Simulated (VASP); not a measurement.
The input files of a VASP run:

### INCAR
```
SYSTEM  =  SrSe
PREC  =  Accurate; ENCUT  =  480; LREAL  =  .FALSE.
LASPH  =  .TRUE.
EDIFF  =  1E-7; NELM  =  100; ALGO  =  Normal
LMAXMIX  =  4
ISMEAR  =  0; SIGMA  =  0.05
GGA  =  PE
IBRION  =  2; NSW  =  40; ISIF  =  3
EDIFFG  =  -0.01; PSTRESS  =  10
LWAVE  =  .FALSE.; LCHARG  =  .FALSE.
```

File POSCAR:
```
SrSe
1.0
  0.0000000000   3.1503374139   3.1503374139
  3.1503374139   0.0000000000   3.1503374139
  3.1503374139   3.1503374139   0.0000000000
Sr Se
1 1
Cart
  0.0000000000   0.0000000000   0.0000000000
  3.1503374139   3.1503374139   3.1503374139
```

**KPOINTS**
```
Automatic mesh
0
Gamma
8 8 8
0 0 0
```

POTCAR, in this order: Sr_sv Se (PBE.64 set). Program: vasp_std.

Write an equivalent input for the unnamed code.

One equivalent input (not run):
Unnamed-code input:
```yaml
crystal:
  lattice:
    - [0.0000000, 3.1503374, 3.1503374]
    - [3.1503374, 0.0000000, 3.1503374]
    - [3.1503374, 3.1503374, 0.0000000]
  atoms:
    - { symbol: Sr, position: [0.0000000, 0.0000000, 0.0000000] }
    - { symbol: Se, position: [0.5000000, 0.5000000, 0.5000000] }
kpoints:
  mp_grid: { grid: [8, 8, 8] }
hamiltonian:
  xc: pbe
  pseudopotentials: { kind: paw }
scf:
  occupations: { method: gaussian, width: 0.05 }
  max_iter: 100
relax:
  max_steps: 40
  f_tol: 0.01
  cell: { p_target: 1 }
output: { forces: true, stress: true, eigenvalues: true }
```
The two are equivalent in intent, not identical: each code has its own PAW files, so the cut-off isn't converted (ENCUT is set for VASP's; basis.ecutwfc is left out, and the unnamed code then takes the one that its files recommend); the unnamed code stops its SCF on the density residual and VASP on the energy change (EDIFF).

The compound is SrSe in the rock salt structure. This run relaxes it under an external pressure of 1 GPa. Symmetry was kept, so distortions that lower it aren't found.
